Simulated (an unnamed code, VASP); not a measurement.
# Si5C3 in two plane-wave programs

Aim: how closely do two programs agree when they are given the same cell, functional and k mesh? The cell is generated by rule, not measured, and may not be a known phase. The cell is taken from a series of runs on this material, whose earlier steps may have relaxed, scaled, displaced or heated it; both programs get it as it stands.

Main program and level: unnamed code; plane waves, with VASP 6.6.1 beside it; PBEsol.

The structure was built from a prototype and need not be the compound's stable phase.

## (1) The starting structure

The structure is orthorhombic, space group Cmm2 (No. 35). Conventional cell: a = 5.811 Å, b = 6.672 Å, c = 5.074 Å, α = 90.00°, β = 90.00°, γ = 90.00°. Nearest to C lie 1 C at 1.57 Å and 3 Si at 1.91 to 1.95 Å. Nearest to C lie 2 C at 1.57 Å and 2 Si at 1.97 Å. Nearest to Si lie 1 C at 1.97 Å and 3 Si at 2.26 to 2.36 Å. Nearest to Si lie 2 C at 1.91 Å and 2 Si at 2.26 Å. Nearest to Si lie 2 C at 1.95 Å and 2 Si at 2.36 Å. Farther neighbours are not listed.

Structure file:

```cif
data_structure
_symmetry_space_group_name_H-M 'P 1'
_symmetry_Int_Tables_number 1
_cell_length_a 4.4240
_cell_length_b 4.4240
_cell_length_c 5.0743
_cell_angle_alpha 90.000
_cell_angle_beta 90.000
_cell_angle_gamma 97.890
_cell_volume 98.37
loop_
_atom_site_label
_atom_site_type_symbol
_atom_site_fract_x
_atom_site_fract_y
_atom_site_fract_z
_atom_site_occupancy
C1 C 0.02453 0.02453 0.01760 1
C2 C 0.47547 0.47547 0.01760 1
C3 C 0.25000 0.25000 0.18681 1
Si4 Si 0.46176 0.03824 0.45718 1
Si5 Si 0.03824 0.46176 0.45718 1
Si6 Si 0.75000 0.75000 0.22315 1
Si7 Si 0.75000 0.25000 0.82024 1
Si8 Si 0.25000 0.75000 0.82024 1
```

## (2) VASP: zone-centre phonons, PBEsol

Second derivatives magnify differences that forces hide, and they need a tight electronic threshold.

Lines of VASP's logs that name or quote its potential files are left out.

INCAR reads:

```
SYSTEM = Si5C3
PREC = Accurate
ENCUT = 600
EDIFF = 1E-08
NELM = 120
ISMEAR = 0
SIGMA = 0.02
LREAL = .FALSE.
ALGO = Normal
GGA = PS
NBANDS = 24
LORBIT = 11
LWAVE = .FALSE.
LCHARG = .FALSE.
ISIF = 2
IBRION = 8
LASPH = .TRUE.
GGA_COMPAT = .FALSE.
KPAR = 2
```

POSCAR reads:

```
Si5C3
1.0
    4.4135575779     -0.3043773736      0.0000000000
   -0.3043773736      4.4135575779      0.0000000000
    0.0000000000      0.0000000000      5.0742553026
C Si
3 5
Direct
    0.0245276808      0.0245276808      0.0175976431
    0.4754723192      0.4754723192      0.0175976431
    0.2500000000      0.2500000000      0.1868057437
    0.4617598964      0.0382401036      0.4571831303
    0.0382401036      0.4617598964      0.4571831303
    0.7500000000      0.7500000000      0.2231516982
    0.7500000000      0.2500000000      0.8202405058
    0.2500000000      0.7500000000      0.8202405058
```

KPOINTS reads:

```
Automatic mesh
0
Gamma
6 6 6
0 0 0
```

The projector-augmented-wave data sets are C and Si (PBE family, release 64).

Run with:

```
$ mpirun -np 2 vasp_std
```

Numbers of over 12 decimals in the logs are rounded to 6 here.

The log of the run:

```text
[banner, memory and clock lines left out]
running    2 mpi-ranks, on    1 nodes
 distrk:  each k-point on    1 cores,    2 groups
 distr:  one band on    1 cores,    1 groups

 POSCAR found type information on POSCAR C Si
 POSCAR found :  2 types and       8 ions
|                                                                             |
|               ----> ADVICE to this user running VASP <----                  |
|                                                                             |
|     You enforced a specific xc type in the INCAR file but a different       |
|     [... a line on the potential file left out ...]
|     I HOPE YOU KNOW WHAT YOU ARE DOING!                                     |
|                                                                             |

 LDA part: xc-table for (Slater+PW92), standard interpolation
 POSCAR, INCAR and KPOINTS ok, starting setup
 FFT: planning ... GRIDC
 FFT: planning ... GRID_SOFT
 FFT: planning ... GRID
 WAVECAR not read
 entering main loop
       N       E                     dE             d eps       ncg     rms          rms(c)
DAV:   1     0.805645703562E+02    0.80565E+02   -0.14829E+04  2496   0.131E+03
DAV:   2    -0.494482391011E+02   -0.13001E+03   -0.11999E+03  3200   0.195E+02
DAV:   3    -0.572836209541E+02   -0.78354E+01   -0.76632E+01  3296   0.461E+01
DAV:   4    -0.574331126676E+02   -0.14949E+00   -0.14922E+00  3056   0.709E+00
DAV:   5    -0.574368347727E+02   -0.37221E-02   -0.37209E-02  3488   0.103E+00    0.130E+01
DAV:   6    -0.542522230289E+02    0.31846E+01   -0.87774E+00  3024   0.171E+01    0.706E+00
DAV:   7    -0.541731145822E+02    0.79108E-01   -0.21002E+00  3016   0.781E+00    0.328E+00
DAV:   8    -0.541157401377E+02    0.57374E-01   -0.15591E-01  3168   0.216E+00    0.109E+00
DAV:   9    -0.541084430972E+02    0.72970E-02   -0.27515E-02  3248   0.104E+00    0.215E-01
DAV:  10    -0.541083726297E+02    0.70468E-04   -0.22159E-03  3144   0.301E-01    0.105E-01
DAV:  11    -0.541083757488E+02   -0.31192E-05   -0.32492E-04  3232   0.982E-02    0.383E-02
DAV:  12    -0.541083715458E+02    0.42030E-05   -0.29165E-05  3256   0.318E-02    0.178E-02
DAV:  13    -0.541083717451E+02   -0.19925E-06   -0.58451E-06  3168   0.148E-02    0.483E-03
DAV:  14    -0.541083717837E+02   -0.38594E-07   -0.81139E-07  3280   0.470E-03    0.168E-03
DAV:  15    -0.541083717936E+02   -0.98835E-08   -0.78952E-08  3128   0.167E-03
   1 F= -.54108372E+02 E0= -.54107573E+02  d E =-.159816E-02
 Linear response reoptimize wavefunctions to high precision
DAV:   1    -0.541083717934E+02    0.16871E-09   -0.13396E-08  3168   0.596E-04
DAV:   2    -0.541083717934E+02   -0.10004E-10   -0.36918E-10  2008   0.116E-04
 Linear response DOF=          11
 Linear response progress:
  Degree of freedom:   1/ 11
       N       E                     dE             d eps       ncg     rms          rms(c)
RMM:   1    -0.130688699719E+00   -0.13069E+00    0.10463E-01 12789   0.190E+00
RMM:   2    -0.123884698144E+00    0.68040E-02   -0.81186E-03  8480   0.480E-01    0.192E-01
RMM:   3    -0.123906696531E+00   -0.21998E-04   -0.19008E-03  9089   0.177E-01    0.982E-02
RMM:   4    -0.124388736283E+00   -0.48204E-03   -0.41823E-04  9115   0.858E-02    0.357E-02
RMM:   5    -0.124559883564E+00   -0.17115E-03   -0.26768E-05  9373   0.234E-02    0.135E-02
RMM:   6    -0.124571210827E+00   -0.11327E-04   -0.20904E-06  9413   0.626E-03    0.364E-03
RMM:   7    -0.124571646274E+00   -0.43545E-06   -0.17617E-07  9633   0.200E-03    0.769E-04
RMM:   8    -0.124567127807E+00    0.45185E-05   -0.17429E-08  9748   0.652E-04    0.207E-04
RMM:   9    -0.124568084497E+00   -0.95669E-06   -0.96383E-08  9836   0.202E-04    0.711E-05
RMM:  10    -0.124567681405E+00    0.40309E-06    0.14140E-10  9931   0.779E-05    0.183E-05
RMM:  11    -0.124567725708E+00   -0.44303E-07   -0.12607E-08 10098   0.404E-05    0.520E-06
RMM:  12    -0.124567767490E+00   -0.41782E-07   -0.44919E-09 10296   0.294E-05    0.148E-06
RMM:  13    -0.124567764940E+00    0.25502E-08   -0.41621E-09  9596   0.257E-05    0.388E-07
 first order change of Fermi-energy  -0.17353E+00
 force on displaced ion       1 direction 1 : -18.935  -3.559   0.447
 Linear response progress:
  Degree of freedom:   2/ 11
       N       E                     dE             d eps       ncg     rms          rms(c)
RMM:   1    -0.131767537935E+00   -0.13177E+00    0.80546E-02  7380   0.185E+00
RMM:   2    -0.124763000233E+00    0.70045E-02   -0.71413E-03  5139   0.446E-01    0.175E-01
RMM:   3    -0.124896902280E+00   -0.13390E-03   -0.12614E-03  5466   0.150E-01    0.907E-02
RMM:   4    -0.125407143664E+00   -0.51024E-03   -0.37820E-04  5375   0.824E-02    0.286E-02
RMM:   5    -0.125522436293E+00   -0.11529E-03   -0.17442E-05  5655   0.194E-02    0.115E-02
[...]
RMM:   5    -0.121788371297E+00   -0.12587E-03   -0.17778E-05  4261   0.203E-02    0.107E-02
RMM:   6    -0.121788963160E+00   -0.59186E-06   -0.15354E-06  4298   0.530E-03    0.340E-03
RMM:   7    -0.121779818010E+00    0.91451E-05   -0.19637E-07  4428   0.206E-03    0.792E-04
RMM:   8    -0.121775750280E+00    0.40677E-05   -0.20290E-08  4440   0.703E-04    0.209E-04
RMM:   9    -0.121775846267E+00   -0.95987E-07   -0.11465E-08  4544   0.173E-04    0.789E-05
[...]
force on displaced ion       4 direction 3 :   0.809  -0.809 -15.283
 Linear response progress:
  Degree of freedom:   7/ 11
       N       E                     dE             d eps       ncg     rms          rms(c)
RMM:   1    -0.268354094986E-01   -0.26835E-01    0.28030E-02 15430   0.979E-01
RMM:   2    -0.220324531809E-01    0.48030E-02   -0.28344E-03  8609   0.298E-01    0.142E-01
RMM:   3    -0.218619266132E-01    0.17053E-03   -0.68788E-04  8930   0.102E-01    0.712E-02
RMM:   4    -0.219111859733E-01   -0.49259E-04   -0.82065E-05  9304   0.370E-02    0.299E-02
RMM:   5    -0.219517731323E-01   -0.40587E-04   -0.98148E-06  9337   0.137E-02    0.698E-03
RMM:   6    -0.219472480846E-01    0.45250E-05   -0.69309E-07  9349   0.468E-03    0.174E-03
RMM:   7    -0.219451554918E-01    0.20926E-05   -0.74120E-08  9575   0.126E-03    0.693E-04
RMM:   8    -0.219461850868E-01   -0.10296E-05   -0.22960E-08  9551   0.459E-04    0.124E-04
RMM:   9    -0.219460299427E-01    0.15514E-06    0.22045E-08  9929   0.108E-04    0.305E-05
RMM:  10    -0.219460180659E-01    0.11877E-07   -0.15493E-08  9894   0.548E-05    0.144E-05
RMM:  11    -0.219460222515E-01   -0.41857E-08    0.80480E-09 10005   0.267E-05    0.543E-06
 first order change of Fermi-energy  -0.61908E-04
 force on displaced ion       6 direction 1 : -20.233  -0.211   0.002
 Linear response progress:
  Degree of freedom:   8/ 11
       N       E                     dE             d eps       ncg     rms          rms(c)
RMM:   1    -0.274022698223E-01   -0.27402E-01    0.82677E-03  6908   0.898E-01
RMM:   2    -0.224476037336E-01    0.49547E-02   -0.22205E-03  4040   0.261E-01    0.126E-01
RMM:   3    -0.223118405482E-01    0.13576E-03   -0.44615E-04  4114   0.813E-02    0.670E-02
RMM:   4    -0.223185907812E-01   -0.67502E-05   -0.49703E-05  4240   0.308E-02    0.315E-02
RMM:   5    -0.223455746262E-01   -0.26984E-04   -0.10304E-05  4193   0.146E-02    0.724E-03
RMM:   6    -0.223420432048E-01    0.35314E-05   -0.47100E-07  4347   0.358E-03    0.262E-03
RMM:   7    -0.223365460139E-01    0.54972E-05   -0.16189E-07  4318   0.175E-03    0.713E-04
RMM:   8    -0.223366917055E-01   -0.14569E-06   -0.32974E-08  4418   0.419E-04    0.140E-04
RMM:   9    -0.223366814186E-01    0.10287E-07   -0.70478E-08  4539   0.116E-04    0.319E-05
RMM:  10    -0.223367178352E-01   -0.36417E-07    0.10620E-08  4519   0.517E-05    0.900E-06
RMM:  11    -0.223367037113E-01    0.14124E-07    0.85046E-09  4647   0.234E-05    0.484E-06
RMM:  12    -0.223367012749E-01    0.24364E-08   -0.54975E-09  4666   0.170E-05    0.148E-06
 first order change of Fermi-energy  -0.89195E-01
 force on displaced ion       6 direction 3 :  -0.000   0.000 -17.077
 Linear response progress:
  Degree of freedom:   9/ 11
       N       E                     dE             d eps       ncg     rms          rms(c)
RMM:   1    -0.261381095204E-01   -0.26138E-01    0.25418E-02 15492   0.973E-01
RMM:   2    -0.216170612379E-01    0.45210E-02   -0.29813E-03  8554   0.304E-01    0.134E-01
RMM:   3    -0.214644515504E-01    0.15261E-03   -0.73262E-04  8753   0.104E-01    0.637E-02
RMM:   4    -0.215050012607E-01   -0.40550E-04   -0.60565E-05  9184   0.334E-02    0.286E-02
RMM:   5    -0.215353026048E-01   -0.30301E-04   -0.82105E-06  9237   0.135E-02    0.601E-03
RMM:   6    -0.215336762334E-01    0.16264E-05   -0.23502E-07  9400   0.384E-03    0.163E-03
RMM:   7    -0.215297728727E-01    0.39034E-05    0.15517E-09  9626   0.128E-03    0.550E-04
RMM:   8    -0.215307637307E-01   -0.99086E-06   -0.10625E-07  9578   0.402E-04    0.190E-04
RMM:   9    -0.215305297685E-01    0.23396E-06    0.52443E-08  9859   0.140E-04    0.214E-05
RMM:  10    -0.215305344481E-01   -0.46796E-08    0.14455E-09 10144   0.476E-05    0.115E-05
 first order change of Fermi-energy   0.45914E-04
 force on displaced ion       7 direction 1 : -11.810   4.401   0.000
 Linear response progress:
  Degree of freedom:  10/ 11
       N       E                     dE             d eps       ncg     rms          rms(c)
RMM:   1    -0.246374737306E-01   -0.24637E-01    0.15455E-02 15421   0.894E-01
RMM:   2    -0.206006048810E-01    0.40369E-02   -0.24302E-03  8516   0.279E-01    0.127E-01
RMM:   3    -0.206706691429E-01   -0.70064E-04   -0.70815E-04  8814   0.100E-01    0.566E-02
RMM:   4    -0.207727011928E-01   -0.10203E-03   -0.63723E-05  9279   0.338E-02    0.251E-02
RMM:   5    -0.207895558097E-01   -0.16855E-04   -0.66562E-06  9255   0.125E-02    0.507E-03
RMM:   6    -0.207927801676E-01   -0.32244E-05   -0.60039E-07  9358   0.366E-03    0.150E-03
RMM:   7    -0.207845801915E-01    0.82000E-05   -0.30055E-07  9540   0.149E-03    0.459E-04
RMM:   8    -0.207866064267E-01   -0.20262E-05   -0.33199E-08  9572   0.504E-04    0.220E-04
RMM:   9    -0.207859317910E-01    0.67464E-06   -0.37837E-08  9794   0.185E-04    0.266E-05
RMM:  10    -0.207859313167E-01    0.47434E-09   -0.11218E-07 10242   0.597E-05    0.125E-05
RMM:  11    -0.207859250467E-01    0.62699E-08   -0.48366E-08  9942   0.236E-05    0.539E-06
 first order change of Fermi-energy  -0.17512E-05
 force on displaced ion       7 direction 2 :   4.393  -7.873  -0.002
 Linear response progress:
  Degree of freedom:  11/ 11
       N       E                     dE             d eps       ncg     rms          rms(c)
RMM:   1    -0.275372718769E-01   -0.27537E-01    0.11491E-02 10752   0.896E-01
RMM:   2    -0.230957545457E-01    0.44415E-02   -0.22650E-03  6147   0.264E-01    0.137E-01
RMM:   3    -0.229850501909E-01    0.11070E-03   -0.10702E-03  6182   0.111E-01    0.638E-02
RMM:   4    -0.230033486943E-01   -0.18299E-04   -0.69872E-05  6529   0.356E-02    0.334E-02
RMM:   5    -0.230572229360E-01   -0.53874E-04   -0.16139E-05  6544   0.169E-02    0.923E-03
RMM:   6    -0.230595604988E-01   -0.23376E-05   -0.46964E-07  6702   0.429E-03    0.264E-03
RMM:   7    -0.230538998115E-01    0.56607E-05   -0.14574E-07  6793   0.173E-03    0.804E-04
RMM:   8    -0.230536509466E-01    0.24886E-06   -0.45259E-08  6928   0.412E-04    0.212E-04
RMM:   9    -0.230536891734E-01   -0.38227E-07   -0.51081E-08  7032   0.112E-04    0.255E-05
RMM:  10    -0.230537366669E-01   -0.47493E-07   -0.40854E-08  6989   0.406E-05    0.126E-05
RMM:  11    -0.230537244642E-01    0.12203E-07   -0.31070E-08  7194   0.221E-05    0.306E-06
RMM:  12    -0.230537232883E-01    0.11759E-08   -0.35010E-08  7050   0.146E-05    0.120E-06
 first order change of Fermi-energy   0.31105E+00
 force on displaced ion       7 direction 3 :  -0.000   0.000 -13.832
 Linear response finished
```

Hardware: 2 MPI ranks of Intel Xeon Platinum 8259CL at 2.50GHz (Skylake/Cascade Lake), shared host.

(Continued in part 2 of 2.)

[Lines on the potential files, build, host, timing and source positions are cut from VASP's logs without a mark.]

[Logs are printed without paths, hosts, clocks, repeated set-up lines and the standing remarks that a program may print on its own settings, such as how far it seeks lower states.]

[Hosts, paths, dates, database ids (printed as entryN), source tags and the programs' standing remarks are cut or masked in the printed files.]

[VASP runs that did not converge can be left out without a line of their own.]
